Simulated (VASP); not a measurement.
All values below come from PBE GGA, VASP's PBE PAW potentials (set 64) (plane waves; VASP).

The input files of a VASP run:

File POSCAR:
```
Sr
1
    0.0000000000     2.9691680000     2.9691680000
    2.9691680000     0.0000000000     2.9691680000
    2.9691680000     2.9691680000     0.0000000000
Sr
1
Direct
  0.0000000000   0.0000000000   0.0000000000
```

### INCAR
```
SYSTEM  =  Sr
PREC  =  Accurate; ENCUT  =  300; LREAL  =  .FALSE.
LASPH  =  .TRUE.
EDIFF  =  1E-8; NELM  =  100; ALGO  =  Normal
LMAXMIX  =  4
ISMEAR  =  0; SIGMA  =  0.136
GGA  =  PE
IBRION  =  8; NSW  =  1; ISIF  =  2
LWAVE  =  .FALSE.; LCHARG  =  .FALSE.
LEPSILON  =  .FALSE.
```

File KPOINTS:
```
kpoints
0
gamma
 8 8 8
0 0 0
```

POTCAR, in this order: Sr_sv (PBE.64 set). Program: vasp_std.

The run wrote:

**OSZICAR**
```
...
RMM:  12    -0.289913432640E+00   -0.21700E-07   -0.49225E-06  2700   0.512E-04    0.451E-05
RMM:  13    -0.289913434319E+00   -0.16789E-08   -0.31362E-06  2776   0.414E-04    0.356E-05
RMM:  14    -0.289913437416E+00   -0.30967E-08   -0.10177E-06  2694   0.365E-04    0.495E-05
RMM:  15    -0.289913458516E+00   -0.21100E-07   -0.66444E-07  2372   0.346E-04    0.961E-05
RMM:  16    -0.289913527438E+00   -0.68922E-07    0.83165E-08  2357   0.334E-04    0.203E-05
RMM:  17    -0.289913522304E+00    0.51341E-08   -0.23189E-07  2476   0.319E-04    0.914E-06
RMM:  18    -0.289913523523E+00   -0.12184E-08    0.33297E-07  2357   0.311E-04    0.105E-05
RMM:  19    -0.289913529775E+00   -0.62525E-08    0.32366E-07  2132   0.308E-04    0.797E-06
RMM:  20    -0.289913525483E+00    0.42923E-08    0.55867E-07  2181   0.306E-04    0.109E-05
RMM:  21    -0.289913527250E+00   -0.17666E-08    0.49178E-07  2119   0.305E-04    0.912E-06
RMM:  22    -0.289913530093E+00   -0.28434E-08    0.63576E-07  1999   0.304E-04    0.773E-06
RMM:  23    -0.289913535049E+00   -0.49564E-08    0.56907E-07  2116   0.304E-04    0.437E-06
RMM:  24    -0.289913535637E+00   -0.58755E-09    0.68117E-07  1787   0.303E-04    0.407E-06
RMM:  25    -0.289913536525E+00   -0.88760E-09    0.59484E-07  1772   0.303E-04    0.467E-06
RMM:  26    -0.289913536685E+00   -0.16072E-09    0.69274E-07  1643   0.303E-04    0.357E-06
RMM:  27    -0.289913536837E+00   -0.15171E-09    0.60644E-07  1649   0.303E-04    0.469E-06
RMM:  28    -0.289913536998E+00   -0.16067E-09    0.70165E-07  1573   0.303E-04    0.326E-06
RMM:  29    -0.289913537122E+00   -0.12434E-09    0.61333E-07  1566   0.303E-04    0.465E-06
RMM:  30    -0.289913537496E+00   -0.37430E-09    0.70578E-07  1547   0.303E-04    0.304E-06
RMM:  31    -0.289913537585E+00   -0.88593E-10    0.61830E-07  1523   0.303E-04    0.471E-06
RMM:  32    -0.289913537875E+00   -0.29033E-09    0.70879E-07  1472   0.303E-04    0.291E-06
RMM:  33    -0.289913537854E+00    0.21539E-10    0.62192E-07  1454   0.303E-04    0.478E-06
RMM:  34    -0.289913537993E+00   -0.13929E-09    0.71042E-07  1447   0.303E-04    0.285E-06
RMM:  35    -0.289913537919E+00    0.73946E-10    0.62502E-07  1432   0.303E-04    0.484E-06
RMM:  36    -0.289913538015E+00   -0.96141E-10    0.71153E-07  1413   0.303E-04    0.283E-06
RMM:  37    -0.289913537931E+00    0.84060E-10    0.62751E-07  1395   0.303E-04    0.490E-06
RMM:  38    -0.289913537878E+00    0.53452E-10    0.71223E-07  1387   0.303E-04    0.283E-06
RMM:  39    -0.289913537812E+00    0.65847E-10    0.62955E-07  1396   0.303E-04    0.494E-06
RMM:  40    -0.289913537684E+00    0.12766E-09    0.71247E-07  1367   0.303E-04    0.286E-06
RMM:  41    -0.289913537704E+00   -0.20269E-10    0.63124E-07  1363   0.303E-04    0.497E-06
RMM:  42    -0.289913537492E+00    0.21284E-09    0.71235E-07  1343   0.303E-04    0.291E-06
RMM:  43    -0.289913537556E+00   -0.64197E-10    0.63260E-07  1347   0.303E-04    0.498E-06
RMM:  44    -0.289913537299E+00    0.25653E-09    0.71193E-07  1333   0.303E-04    0.299E-06
RMM:  45    -0.289913537369E+00   -0.70027E-10    0.63371E-07  1340   0.303E-04    0.500E-06
RMM:  46    -0.289913537096E+00    0.27330E-09    0.71126E-07  1325   0.303E-04    0.310E-06
RMM:  47    -0.289913537221E+00   -0.12480E-09    0.63459E-07  1313   0.303E-04    0.500E-06
RMM:  48    -0.289913536895E+00    0.32561E-09    0.71041E-07  1317   0.303E-04    0.322E-06
RMM:  49    -0.289913537047E+00   -0.15161E-09    0.63529E-07  1318   0.303E-04    0.499E-06
RMM:  50    -0.289913536752E+00    0.29517E-09    0.70941E-07  1319   0.303E-04    0.333E-06
RMM:  51    -0.289913536899E+00   -0.14757E-09    0.63594E-07  1305   0.303E-04    0.497E-06
RMM:  52    -0.289913536590E+00    0.30921E-09    0.70837E-07  1310   0.302E-04    0.345E-06
RMM:  53    -0.289913536666E+00   -0.75885E-10    0.63652E-07  1314   0.303E-04    0.492E-06
RMM:  54    -0.289913536445E+00    0.22053E-09    0.70721E-07  1307   0.302E-04    0.360E-06
RMM:  55    -0.289913536602E+00   -0.15673E-09    0.63691E-07  1293   0.303E-04    0.491E-06
RMM:  56    -0.289913536472E+00    0.13033E-09    0.70636E-07  1283   0.302E-04    0.366E-06
RMM:  57    -0.289913536624E+00   -0.15199E-09    0.63742E-07  1288   0.303E-04    0.491E-06
RMM:  58    -0.289913536805E+00   -0.18095E-09    0.70548E-07  1281   0.302E-04    0.364E-06
RMM:  59    -0.289913536960E+00   -0.15531E-09    0.63805E-07  1286   0.303E-04    0.495E-06
RMM:  60    -0.289913537026E+00   -0.66058E-10    0.70459E-07  1283   0.302E-04    0.367E-06
RMM:  61    -0.289913537052E+00   -0.25731E-10    0.63827E-07  1274   0.303E-04    0.497E-06
RMM:  62    -0.289913537080E+00   -0.28624E-10    0.70382E-07  1272   0.303E-04    0.369E-06
RMM:  63    -0.289913537061E+00    0.18958E-10    0.63852E-07  1269   0.303E-04    0.499E-06
RMM:  64    -0.289913537065E+00   -0.39462E-11    0.70316E-07  1265   0.303E-04    0.372E-06
RMM:  65    -0.289913537051E+00    0.14157E-10    0.63879E-07  1271   0.303E-04    0.500E-06
RMM:  66    -0.289913537077E+00   -0.25564E-10    0.70258E-07  1259   0.303E-04    0.374E-06
RMM:  67    -0.289913537065E+00    0.11371E-10    0.63904E-07  1259   0.303E-04    0.500E-06
RMM:  68    -0.289913537089E+00   -0.23754E-10    0.70205E-07  1251   0.303E-04    0.377E-06
RMM:  69    -0.289913537120E+00   -0.31057E-10    0.63929E-07  1251   0.303E-04    0.501E-06
RMM:  70    -0.289913537093E+00    0.27027E-10    0.70154E-07  1237   0.303E-04    0.378E-06
RMM:  71    -0.289913537157E+00   -0.64065E-10    0.63956E-07  1248   0.303E-04    0.502E-06
RMM:  72    -0.289913537114E+00    0.43662E-10    0.70103E-07  1237   0.303E-04    0.380E-06
RMM:  73    -0.289913537126E+00   -0.12862E-10    0.63986E-07  1236   0.303E-04    0.502E-06
RMM:  74    -0.289913537071E+00    0.55116E-10    0.70050E-07  1240   0.303E-04    0.382E-06
RMM:  75    -0.289913537169E+00   -0.97651E-10    0.64023E-07  1244   0.303E-04    0.501E-06
RMM:  76    -0.289913537083E+00    0.85620E-10    0.69993E-07  1230   0.303E-04    0.384E-06
RMM:  77    -0.289913537160E+00   -0.76359E-10    0.64067E-07  1236   0.303E-04    0.500E-06
RMM:  78    -0.289913537009E+00    0.15074E-09    0.69930E-07  1244   0.303E-04    0.384E-06
RMM:  79    -0.289913537076E+00   -0.66878E-10    0.64120E-07  1234   0.303E-04    0.501E-06
RMM:  80    -0.289913537057E+00    0.18652E-10    0.69861E-07  1235   0.303E-04    0.381E-06
RMM:  81    -0.289913537116E+00   -0.58650E-10    0.64182E-07  1239   0.303E-04    0.503E-06
RMM:  82    -0.289913537020E+00    0.95639E-10    0.69780E-07  1233   0.303E-04    0.378E-06
RMM:  83    -0.289913537111E+00   -0.90836E-10    0.64254E-07  1235   0.303E-04    0.504E-06
RMM:  84    -0.289913537064E+00    0.46590E-10    0.69689E-07  1232   0.303E-04    0.376E-06
RMM:  85    -0.289913537114E+00   -0.49063E-10    0.64342E-07  1236   0.303E-04    0.504E-06
RMM:  86    -0.289913537015E+00    0.98378E-10    0.69587E-07  1237   0.303E-04    0.372E-06
RMM:  87    -0.289913537114E+00   -0.98912E-10    0.64441E-07  1235   0.303E-04    0.504E-06
RMM:  88    -0.289913537021E+00    0.92711E-10    0.69472E-07  1232   0.303E-04    0.369E-06
RMM:  89    -0.289913537093E+00   -0.71267E-10    0.64556E-07  1237   0.303E-04    0.502E-06
RMM:  90    -0.289913537029E+00    0.63821E-10    0.69345E-07  1233   0.303E-04    0.366E-06
RMM:  91    -0.289913537096E+00   -0.67684E-10    0.64685E-07  1233   0.303E-04    0.499E-06
RMM:  92    -0.289913536992E+00    0.10455E-09    0.69203E-07  1231   0.303E-04    0.362E-06
RMM:  93    -0.289913537016E+00   -0.24531E-10    0.64831E-07  1234   0.303E-04    0.497E-06
RMM:  94    -0.289913536975E+00    0.41901E-10    0.69048E-07  1234   0.303E-04    0.358E-06
RMM:  95    -0.289913537008E+00   -0.33601E-10    0.64993E-07  1235   0.303E-04    0.494E-06
RMM:  96    -0.289913536951E+00    0.57159E-10    0.68877E-07  1233   0.303E-04    0.353E-06
RMM:  97    -0.289913536997E+00   -0.46059E-10    0.65171E-07  1236   0.303E-04    0.492E-06
RMM:  98    -0.289913536930E+00    0.66945E-10    0.68690E-07  1233   0.303E-04    0.348E-06
RMM:  99    -0.289913536971E+00   -0.40641E-10    0.65366E-07  1234   0.303E-04    0.489E-06
RMM: 100    -0.289913536928E+00    0.43190E-10    0.68488E-07  1235   0.303E-04    0.341E-06
 Linear response finished
```

OUTCAR:
```
------------------------ aborting loop because EDIFF is reached ----------------------------------------

   1 f  =    0.098408 THz     0.618313 2PiTHz    3.282526 cm-1     0.406981 meV
             X         Y         Z           dx          dy          dz
      0.000000  0.000000  0.000000     1.000000    0.000000    0.000000

   2 f  =    0.098408 THz     0.618313 2PiTHz    3.282526 cm-1     0.406981 meV
             X         Y         Z           dx          dy          dz
      0.000000  0.000000  0.000000     0.000000    1.000000    0.000000

   3 f  =    0.098408 THz     0.618313 2PiTHz    3.282526 cm-1     0.406981 meV
             X         Y         Z           dx          dy          dz
      0.000000  0.000000  0.000000     0.000000    0.000000    1.000000

 ELASTIC MODULI CONTR FROM IONIC RELAXATION (kBar)
 Direction    XX          YY          ZZ          XY          YZ          ZX
 --------------------------------------------------------------------------------
 XX           0.0000      0.0000      0.0000      0.0000      0.0000      0.0000
 YY           0.0000      0.0000      0.0000      0.0000      0.0000      0.0000
 ZZ           0.0000      0.0000      0.0000      0.0000      0.0000      0.0000
 XY           0.0000      0.0000      0.0000      0.0000      0.0000      0.0000
 YZ           0.0000      0.0000      0.0000      0.0000      0.0000      0.0000
 ZX           0.0000      0.0000      0.0000      0.0000      0.0000      0.0000
 --------------------------------------------------------------------------------
```
(Selected blocks of OUTCAR.)

With one atom in the cell, all three modes at Γ are acoustic and should have zero frequency. The 3.28 cm-1 printed is numerical residue, not a vibration of Sr. The linear-response loop stopped at its limit of 100 steps (NELM) without meeting EDIFF; the line saying that EDIFF is reached belongs to the ground-state loop.

At this cut-off the stress carries a Pulay error, which pulls relaxed volumes low.

The structure is a typed Sr crystal. The cell was not relaxed at this level. The run is one of a series of settings (EDIFF = 1E-8, IBRION = 8, LEPSILON = .FALSE., NSW = 1 against the base run), some of them coarse on purpose.
